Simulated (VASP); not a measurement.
## A slab model of KNbO3 (001), KO below and NbO2 above, 3 units

Wanted: how KNbO3 (001), KO below and NbO2 above, 3 units relaxes, and what it costs to take an electron out.

Method: PBE; plane waves and PAW (K_pv, O, Nb_pv), in VASP 6.6.1.

Report form: the programs' logs are mostly left out.

**1. The starting structure**

The cell holds 15 atoms: 3 K, 9 O and 3 Nb. Cell: a = 4.020 Å, b = 4.020 Å, c = 28.050 Å, α = 90.0°, β = 90.0°, γ = 90.0°. It derives from KNbO3 (perovskite KNbO3). Vacuum lies along c.

As a file:

```xyz
15
Lattice="4.0200 0.0000 0.0000 0.0000 4.0200 0.0000 0.0000 0.0000 28.0500" Properties=species:S:1:pos:R:3
K     0.0000    0.0000    9.0000
K     0.0000    0.0000   13.0200
K     0.0000    0.0000   17.0400
O     2.0100    2.0100    9.0000
O     0.0000    2.0100   11.0100
O     2.0100    0.0000   11.0100
O     2.0100    2.0100   13.0200
O     0.0000    2.0100   15.0300
O     2.0100    0.0000   15.0300
O     2.0100    2.0100   17.0400
O     0.0000    2.0100   19.0500
O     2.0100    0.0000   19.0500
Nb    2.0100    2.0100   11.0100
Nb    2.0100    2.0100   15.0300
Nb    2.0100    2.0100   19.0500
```

**2. Relaxing the slab**

All atoms relax at the fixed cell.

Contents of INCAR:

```
SYSTEM = KNbO3
PREC = Normal
ENCUT = 400
EDIFF = 1E-05
NELM = 120
ISMEAR = -1
SIGMA = 0.03
LREAL = Auto
ALGO = Fast
GGA = PE
NBANDS = 69
LASPH = .TRUE.
LORBIT = 11
LWAVE = .FALSE.
LCHARG = .FALSE.
KPAR = 4
IBRION = 2
NSW = 40
ISIF = 2
EDIFFG = -0.03
POTIM = 0.4
MAXMIX = 40
IDIPOL = 3
LDIPOL = .TRUE.
DIPOL = 0.5 0.5 0.507
```

Contents of POSCAR:

```
KNbO3
1.0
    4.0200000000      0.0000000000      0.0000000000
    0.0000000000      4.0200000000      0.0000000000
    0.0000000000      0.0000000000     28.0500000000
K O Nb
3 9 3
Direct
    0.0000000000      0.0000000000      0.3208556150
    0.0000000000      0.0000000000      0.4641711230
    0.0000000000      0.0000000000      0.6074866310
    0.5000000000      0.5000000000      0.3208556150
    0.0000000000      0.5000000000      0.3925133690
    0.5000000000      0.0000000000      0.3925133690
    0.5000000000      0.5000000000      0.4641711230
    0.0000000000      0.5000000000      0.5358288770
    0.5000000000      0.0000000000      0.5358288770
    0.5000000000      0.5000000000      0.6074866310
    0.0000000000      0.5000000000      0.6791443850
    0.5000000000      0.0000000000      0.6791443850
    0.5000000000      0.5000000000      0.3925133690
    0.5000000000      0.5000000000      0.5358288770
    0.5000000000      0.5000000000      0.6791443850
```

Contents of KPOINTS:

```
Automatic mesh
0
Gamma
8 8 1
0 0 0
```

PAW data sets: K_pv, O and Nb_pv (PBE family, release 64).

Launch:

```
$ mpirun -np 4 vasp_std
```

The job ended after 18 min (4 MPI ranks of Intel Xeon 6975P-C (Granite Rapids), shared host; peak memory 1.6 GiB).

Relaxation path (22 of 40):

```
step  energy less that of the first step (eV)  largest force (eV/Å)
   1                                   0.0000                4.0021
   3                                  -1.5410                1.3808
   5                                  -1.5471                3.9401
   7                                  -1.7268                1.3467
   8                                  -1.7288                1.8213
  10                                  -1.7924                0.7631
  12                                  -1.8125                0.6872
  14                                  -1.8788                0.7682
  16                                  -1.8888                1.2495
  18                                  -1.9317                0.8051
  20                                  -1.9477                0.7318
  21                                  -1.9572                0.5235
  23                                  -1.9824                0.5368
  25                                  -1.9907                1.0493
  27                                  -2.0202                0.2813
  29                                  -2.0236                0.1567
  31                                  -2.0262                0.2864
  33                                  -2.0287                0.6166
  34                                  -2.0312                0.3589
  36                                  -2.0341                0.1051
  38                                  -2.0352                0.1362
  40                                  -2.0367                0.1067
```

The atoms that moved most (Å):

```
atom     dx     dy      dz  length
 O11  0.000  0.000   0.352   0.352
 O12  0.000  0.000   0.352   0.352
  K1  0.000  0.000  -0.343   0.343
Nb13  0.000  0.000  -0.342   0.342
 O10  0.000  0.000   0.250   0.250
  O4  0.000  0.000  -0.180   0.180
  O6  0.000  0.000  -0.135   0.135
  O5  0.000  0.000  -0.135   0.135
```

The relaxed structure:

```xyz
15
Lattice="4.0200 0.0000 0.0000 0.0000 4.0200 0.0000 0.0000 0.0000 28.0500" Properties=species:S:1:pos:R:3
K     0.0000    0.0000    8.6569
K     0.0000    0.0000   12.8900
K     0.0000    0.0000   17.1592
O     2.0100    2.0100    8.8195
O     0.0000    2.0100   10.8749
O     2.0100    0.0000   10.8749
O     2.0100    2.0100   13.0580
O     0.0000    2.0100   15.1278
O     2.0100    0.0000   15.1278
O     2.0100    2.0100   17.2895
O     0.0000    2.0100   19.4020
O     2.0100    0.0000   19.4020
Nb    2.0100    2.0100   10.6678
Nb    2.0100    2.0100   14.9117
Nb    2.0100    2.0100   19.1280
```

The run used up its steps with a largest force of 0.11 eV/Å at its last finished step, so it is continued.

**3. Going on with the relaxation**

The relaxation goes on from its last finished geometry.

INCAR: that of step 2 with these lines changed.

```diff
@@ -20,3 +20,3 @@
 EDIFFG = -0.03
-POTIM = 0.4
+POTIM = 0.25
 MAXMIX = 40
```

Contents of POSCAR:

```
KNbO3
1.0
    4.0200000000      0.0000000000      0.0000000000
    0.0000000000      4.0200000000      0.0000000000
    0.0000000000      0.0000000000     28.0500000000
K O Nb
3 9 3
Direct
    0.0000000000      0.0000000000      0.3086246662
    0.0000000000      0.0000000000      0.4595350274
    0.0000000000      0.0000000000      0.6117368913
    0.5000000000      0.5000000000      0.3144216921
    0.0000000000      0.5000000000      0.3876958974
    0.5000000000      0.0000000000      0.3876958974
    0.5000000000      0.5000000000      0.4655247834
    0.0000000000      0.5000000000      0.5393167487
    0.5000000000      0.0000000000      0.5393167487
    0.5000000000      0.5000000000      0.6163814732
    0.0000000000      0.5000000000      0.6916935825
    0.5000000000      0.0000000000      0.6916935825
    0.5000000000      0.5000000000      0.3803129218
    0.5000000000      0.5000000000      0.5316102682
    0.5000000000      0.5000000000      0.6819264502
```

KPOINTS is that of step 2.

Launch:

```
$ mpirun -np 4 vasp_std
```

Wall time 4.3 min (4 MPI ranks); peak memory 1.6 GiB; 17 min of CPU time.

The gap is read on the k-mesh alone, so it is an upper bound where the band edges lie off the mesh. The run keeps the 8 symmetry operations of its start, so it cannot find a distortion of lower symmetry.

Step by step (22 of 30):

```
step  energy less that of the first step (eV)  largest force (eV/Å)
   1                                   0.0000                0.1036
   2                                  -0.0001                0.0675
   4                                  -0.0003                0.0583
   5                                  -0.0005                0.0419
   7                                  -0.0010                0.0675
   8                                  -0.0013                0.0573
   9                                  -0.0015                0.1624
  11                                  -0.0018                0.1367
  12                                  -0.0021                0.1291
  13                                  -0.0024                0.1171
  15                                  -0.0027                0.0712
  16                                  -0.0027                0.0632
  18                                  -0.0027                0.0655
  19                                  -0.0028                0.0639
  20                                  -0.0029                0.0481
  22                                  -0.0029                0.0589
  23                                  -0.0029                0.0734
  24                                  -0.0030                0.0422
  26                                  -0.0030                0.0336
  27                                  -0.0030                0.0452
  29                                  -0.0031                0.0337
  30                                  -0.0031                0.0223
```

The atoms that moved most (Å):

```
atom     dx     dy      dz  length
  K1  0.000  0.000  -0.023   0.023
 O12  0.000  0.000   0.021   0.021
 O11  0.000  0.000   0.021   0.021
  O5  0.000  0.000  -0.020   0.020
  O6  0.000  0.000  -0.020   0.020
Nb15  0.000  0.000   0.019   0.019
  O4  0.000  0.000  -0.018   0.018
Nb13  0.000  0.000  -0.018   0.018
```

Final coordinates:

```xyz
15
Lattice="4.0200 0.0000 0.0000 0.0000 4.0200 0.0000 0.0000 0.0000 28.0500" Properties=species:S:1:pos:R:3
K     0.0000    0.0000    8.6336
K     0.0000    0.0000   12.8797
K     0.0000    0.0000   17.1683
O     2.0100    2.0100    8.8010
O     0.0000    2.0100   10.8551
O     2.0100    0.0000   10.8551
O     2.0100    2.0100   13.0618
O     0.0000    2.0100   15.1339
O     2.0100    0.0000   15.1339
O     2.0100    2.0100   17.3050
O     0.0000    2.0100   19.4233
O     2.0100    0.0000   19.4233
Nb    2.0100    2.0100   10.6503
Nb    2.0100    2.0100   14.9191
Nb    2.0100    2.0100   19.1465
```

This step gave:

- electronic cycles: 140
- electrons: 108
- free energy (TOTEN): -113.6495 eV
- Fermi energy: -1.565 eV
- metallic: no
- dipole moment: 0, 0, 0.2609 e·Å
- gap on the k-mesh: 0.6820 eV
- least direct gap on the k-mesh: 1.542 eV

The run ended after 30 ionic steps, 0.003 eV below its first step, once the forces on the free atoms met EDIFFG = -0.03.

VASP counts the dipole in electrons times Å, so a positive number points the physical dipole along −c.

**4. Potential and states of the slab**

A static run writes the electrostatic potential without exchange and correlation (LVHAR), which is flat in the vacuum and gives the level to count from. The dipole correction cancels the field that unlike faces would set up across the vacuum.

Contents of INCAR:

```
SYSTEM = KNbO3
PREC = Normal
ENCUT = 400
EDIFF = 1E-06
NELM = 120
ISMEAR = -1
SIGMA = 0.03
LREAL = Auto
ALGO = Fast
GGA = PE
NBANDS = 88
LASPH = .TRUE.
LORBIT = 11
LWAVE = .FALSE.
LCHARG = .TRUE.
IDIPOL = 3
LDIPOL = .TRUE.
DIPOL = 0.5 0.5 0.507
LVHAR = .TRUE.
LVACPOTAV = .TRUE.
LELF = .TRUE.
NEDOS = 1500
```

Contents of POSCAR:

```
KNbO3
1.0
    4.0200000000      0.0000000000      0.0000000000
    0.0000000000      4.0200000000      0.0000000000
    0.0000000000      0.0000000000     28.0500000000
K O Nb
3 9 3
Direct
    0.0000000000      0.0000000000      0.3077933779
    0.0000000000      0.0000000000      0.4591704643
    0.0000000000      0.0000000000      0.6120594734
    0.5000000000      0.5000000000      0.3137621758
    0.0000000000      0.5000000000      0.3869910783
    0.5000000000      0.0000000000      0.3869910783
    0.5000000000      0.5000000000      0.4656613163
    0.0000000000      0.5000000000      0.5395336743
    0.5000000000      0.0000000000      0.5395336743
    0.5000000000      0.5000000000      0.6169336496
    0.0000000000      0.5000000000      0.6924523959
    0.5000000000      0.0000000000      0.6924523959
    0.5000000000      0.5000000000      0.3796886016
    0.5000000000      0.5000000000      0.5318768215
    0.5000000000      0.5000000000      0.6825864537
```

KPOINTS is that of step 3.

Launch:

```
$ mpirun -np 4 vasp_std
```

Run time: 58 s. Hardware: 4 MPI ranks; peak memory 0.77 GiB; 3.8 min of CPU time.

Numbers from this step:

```
electronic cycles                                 : 29
Fermi energy                                      : -1.567 eV
dipole moment                                     : 0, 0, 0.2601 e·Å
vacuum levels                                     : 3.745, 0.8331 eV
ionisation potentials of the upper and lower face : 5.655, 2.743 eV
electron affinities of the upper and lower face   : 4.971, 2.059 eV
gap on the k-mesh                                 : 0.6841 eV
least direct gap on the k-mesh                    : 1.545 eV
```

The density of states has structure finer than the step of the table below, so its rows give means over 1 eV, whole bins alone (the curve runs from -12.0 to 8.61 eV). Peaks (eV: height): total -11.9: 34.4, -11.7: 31.7, -3.9: 16.7, -2.0: 21.2; K s 7.3: 0.521, 7.8: 0.523, 8.0: 0.554, 8.4: 0.438; K p -11.9: 33.5, -11.7: 30.9; K d 6.3: 1.12, 7.3: 2.88, 8.1: 4.76, 8.4: 5.19; O p -3.9: 8.28, -2.0: 13.9, -1.5: 10.8, -1.3: 9.26.

Means over bins of 0.096 eV. The density of states by energy, zero at the valence-band top; means over each step; 7 of 8 lines; values in states/eV/cell:

```
energy (eV)   total      K s      K p      K d     O p     Nb s     Nb p
        -11  0.0623        0   0.0609        0  1.1e-4   4.8e-6   9.6e-6
        -10       0        0        0        0       0        0        0
         -9       0        0        0        0       0        0        0
         -8       0        0        0        0       0        0        0
         -7       0        0        0        0       0        0        0
         -6    1.71   8.5e-4  0.00317  0.00105   0.861   0.0851   0.0169
         -5    7.61   0.0526   0.0724   0.0177    3.72    0.320    0.148
         -4    12.9   0.0908    0.270   0.0736    6.34    0.275    0.365
         -3    11.3   0.0302    0.153   0.0794    6.31    0.185    0.600
         -2    13.7   0.0359    0.176    0.101    9.00   0.0573    0.314
         -1    6.15  0.00293   0.0191   0.0275    4.37  0.00164   0.0285
          0   0.442   5.7e-5   5.5e-4   8.5e-4   0.330        0  0.00115
          1   0.461   1.5e-4   2.5e-4  0.00312  0.0355   9.4e-5   7.3e-5
          2    3.94   0.0203   0.0199   0.0310   0.537  0.00537   0.0267
          3    10.7   0.0523   0.0856   0.0755    1.88   0.0137   0.0679
          4    6.70   0.0621   0.0815   0.0754   0.987   0.0351    0.107
          5    4.20   0.0795   0.0725    0.116   0.285   0.0396   0.0903
          6    6.71    0.190    0.168    0.562   0.544   0.0944    0.149
          7    8.40    0.357    0.303     1.44   0.838   0.0857    0.201
          8    9.68    0.405    0.552     3.59   0.991   0.0460    0.169
```

The planar average of the electrostatic potential oscillates, so the rows of the table below give means over windows of 1 Å about each position, cut where the curve ends. Its maxima inside the range that stand out by 2 % of the span (Å: eV): 8.0: 2.44, 9.4: 1.22, 12.3: 3.09, 13.7: 1.65, 16.6: 3.15, 17.9: 1.78, 27.7: 5.31. Its minima: 7.5: 2.10, 8.8: -0.769, 10.8: -9.69, 13.1: -0.140, 15.1: -9.42, 17.3: -0.0237, 19.3: -8.63.

Zero at the Fermi level. The planar average of the electrostatic potential by height; means over each step:

height (Å), planar average of the electrostatic potential (eV) and a bar from the least value:
```
        0       3.18 #########################
        1       2.40 #######################
        2       2.40 #######################
        3       2.40 #######################
        4       2.40 #######################
        5       2.40 #######################
        6       2.39 #######################
        7       2.28 #######################
        8       1.99 ######################
        9       0.01 #################
       10      -1.82 #############
       11      -6.89 #
       12       2.06 ######################
       13       0.69 ###################
       14       0.18 ##################
       15      -7.25 
       16       0.66 ###################
       17       1.37 #####################
       18       0.81 ###################
       19      -5.09 #####
       20      -0.74 ################
       21       5.01 #############################
       22       5.30 ##############################
       23       5.31 ##############################
       24       5.31 ##############################
       25       5.31 ##############################
       26       5.31 ##############################
       27       5.31 ##############################
```

Density of states in the PAW spheres, an atom over height of the layer and energy from the Fermi level.

Ten even steps from '_' (0.00 states/eV) to '@' (1.89 states/eV), each cell a mean:
```
________________________
________________________
______________________..
______________________::
______________..______--
______::__::__==__++__##
__==__++__==__**__--..**
__##__%%__++..##__::..==
__....==__::..--__::----
__@@--::__##--::__----::
__**==::__----::__==++--
__==++--__==++==..##**--
__++##==__==++--__****::
__--++::__::++--__--==..
__..++--__--==::__::==::
____::____==++..__==**::
____++--____==::________
____::..____....________
________________________
________________________
________________________
________________________
```
Columns: height of the layer (Å) from 8.6 to 19.4 (not evenly spaced); rows upwards: energy from the Fermi level (eV) from -7.9 to 0.5.

Electrostatic potential energy in the ca plane at fractional y = 0.500, with atoms of O and Nb within 0.2 Å of it. With pseudopotentials it is smooth inside the atoms' cores, unlike the true potential.

Values in eV, 6 rows by 16 columns, each cell a mean:
```
  1   1   1   1   1   2  -9 -24   2   2   0 -31   0   3   2 -23
  1   1   1   2   2  -1 -10 -11   1   0  -6 -13  -2   0  -3 -13
  1   1   1   2 -15 -33 -21 -21  -7 -42 -16 -24  -8 -37 -19 -25
  1   1   1   2  -9 -23 -19 -19  -5 -29 -14 -22  -6 -26 -14 -22
  1   1   1   2   2   1  -7  -9   1   2  -3 -11   0   2  -1 -10
  1   1   1   1   1   2 -13 -33   2   2   0 -42  -1   2   2 -31
```
Columns run along c (16.0 Å, from fractional 0.14 to 0.71 of the cell; values clipped at the 3rd and 97th percentile), rows up along a (4.0 Å). Atoms in or near the plane, at fractional coordinates: O at (0.31, 0.50), O at (0.39, 0.00), O at (0.47, 0.50), O at (0.54, 0.00), O at (0.62, 0.50), O at (0.69, 0.00), Nb at (0.38, 0.50), Nb at (0.53, 0.50), Nb at (0.68, 0.50).

Valence density in the ca plane at fractional y = 0.500, with atoms of O and Nb within 0.2 Å of it. It is the smooth field of the valence electrons, not physical close to the nuclei.

Ten even steps from '0' (0.0 e/Å³) to '9' (6.8 e/Å³), each cell a mean:
```
26730000000026730000000037720000000000000000
02210000000012210000000012200000000000000000
01100000000001100000000001000000000000000000
23210001210123200002210123100000000000000000
45520015741245420026731255310000000000000000
46530027951256520038941356410000000000000000
34310013421134310014421244200000000000000000
11100000100011100000000011100000000000000000
01100000000001100000000001100000000000000000
14420000000014420000000024410000000000000000
28951000000038940000000049930000000000000000
```
Columns run along c (16.0 Å, from fractional 0.36 to 0.93 of the cell), rows up along a (4.0 Å). Atoms in or near the plane, at fractional coordinates: O at (0.39, 0.00), O at (0.47, 0.50), O at (0.54, 0.00), O at (0.62, 0.50), O at (0.69, 0.00), Nb at (0.38, 0.50), Nb at (0.53, 0.50), Nb at (0.68, 0.50).

ELF in the ca plane at fractional y = 0.500, with atoms of O and Nb within 0.2 Å of it. It is the smooth field of the valence electrons, not physical close to the nuclei.

Values, 6 rows by 16 columns, each cell a mean:
```
0.72 0.61 0.06 0.11 0.66 0.72 0.16 0.07 0.48 0.74 0.55 0.16 0.00 0.00 0.00 0.00
0.36 0.20 0.47 0.44 0.29 0.30 0.30 0.57 0.23 0.37 0.17 0.09 0.00 0.00 0.00 0.00
0.12 0.29 0.72 0.63 0.19 0.27 0.59 0.67 0.31 0.23 0.13 0.01 0.00 0.00 0.00 0.00
0.22 0.25 0.72 0.63 0.25 0.27 0.54 0.73 0.31 0.27 0.11 0.02 0.00 0.00 0.00 0.00
0.46 0.29 0.30 0.30 0.35 0.42 0.20 0.39 0.24 0.49 0.29 0.10 0.00 0.00 0.00 0.00
0.69 0.68 0.05 0.11 0.70 0.72 0.20 0.04 0.56 0.69 0.58 0.08 0.00 0.00 0.00 0.00
```
Columns run along c (16.0 Å, from fractional 0.36 to 0.93 of the cell), rows up along a (4.0 Å). Atoms in or near the plane, at fractional coordinates: O at (0.39, 0.00), O at (0.47, 0.50), O at (0.54, 0.00), O at (0.62, 0.50), O at (0.69, 0.00), Nb at (0.38, 0.50), Nb at (0.53, 0.50), Nb at (0.68, 0.50).

The map of layer states is cut here 0.5 eV above the Fermi level, so it leaves out the states above that.

The vacuum level lies 5.65 eV above the highest filled level at the upper face; the two faces differ by 2.91 eV, the step that the slab's dipole of 0.260 e·Å makes.

VASP counts the dipole in electrons times Å, so a positive number points the physical dipole along −c.

The program found no field-free point at its default tolerance, and its printed vacuum level lies off the flat part of the planar average, by -0.01 eV at the upper face; the levels here are read from the flat part.

[end of part 1 of 2]

[Lines on the potential files, build, host, timing and source positions are cut from VASP's logs without a mark.]

[Logs are printed without paths, hosts, clocks, repeated set-up lines and the standing remarks that a program may print on its own settings, such as how far it seeks lower states.]

[Hosts, paths, dates, database ids (printed as entryN), source tags and the programs' standing remarks are cut or masked in the printed files.]

[Runs that stopped without an error message from VASP are left out.]

[In band tables of VASP the shares of atoms and orbitals are scaled to a sum of 1 inside the atoms' spheres.]
